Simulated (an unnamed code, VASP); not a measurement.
## One calculation of TaWN (an interface model), two programs

```
Ta N W
1.0
     3.09347    0.00000    0.00000
     0.00000    3.09347    0.00000
     0.00000    0.00000   25.77795
Ta N W
4 4 4
Direct
  0.00000 0.00000 0.23276
  0.50000 0.50000 0.32022
  0.00000 0.00000 0.39847
  0.50000 0.50000 0.49535
  0.50000 0.50000 0.23276
  0.00000 0.00000 0.31194
  0.50000 0.50000 0.40854
  0.00000 0.00000 0.48294
  0.00000 0.00000 0.56655
  0.50000 0.50000 0.62684
  0.00000 0.00000 0.69078
  0.50000 0.50000 0.74672
```

Alike in both runs: functional PBEsol; k mesh 12 × 12 × 1; occupations methfessel-paxton of order 1, width 0.1 eV; no spin polarisation.

The unnamed code relaxed the structure, and its values are those at the end. VASP's run is a single point on that final structure, the one shown.

|  | VASP | unnamed code |
| --- | --- | --- |
| version | VASP 6.6.1 | unnamed code |
| potentials or method | VASP PAW PBE potentials, release 64 (Ta_pv, N, W_sv) | scalar-relativistic, plane waves, PAW |
| plane-wave cutoff (eV) | 520 | 420 |
| valence electrons in the cell | 120 | 128 |

|  | VASP | unnamed code | unnamed code less VASP |
| --- | --- | --- | --- |
| gap on the k mesh at the Fermi level (eV) | none | none | - |
| rms of the force components (eV/Å) | 0.202 | 0.205 | +0.0034 |

A gap of «none» marks a metal or a gap that the smearing closes. The two sets of potentials don't hold the same shells in valence. The unnamed code warned: «pseudo_functional_mismatch».

Caveats: the PAW data sets were made with another functional, which shifts forces and pressure a little (VASP). Spin-orbit coupling is left out, which matters for the levels of Ta, W.

Cost of the runs:

|  | unnamed code | VASP |
| --- | --- | --- |
| wall time | 97 s | not given |
| run on | 4 threads | 1 core |
| processor | Intel Xeon Platinum 8259CL (Skylake/Cascade Lake) | Intel Xeon Platinum 8488C (Sapphire Rapids) |
| launch command | `dft run input.yaml --threads 4 --pin off --max-ram 10240MiB --backend cpu --events-out ev --progress --plain --runs-dir out` | `mpirun -np 1 vasp_std > vasp.out` |

Each time is that of a single run on a shared host, so it is rough. The unnamed code's time covers its whole relaxation, of 5 steps. The unnamed code was a development build. These times show the scale of the cost.
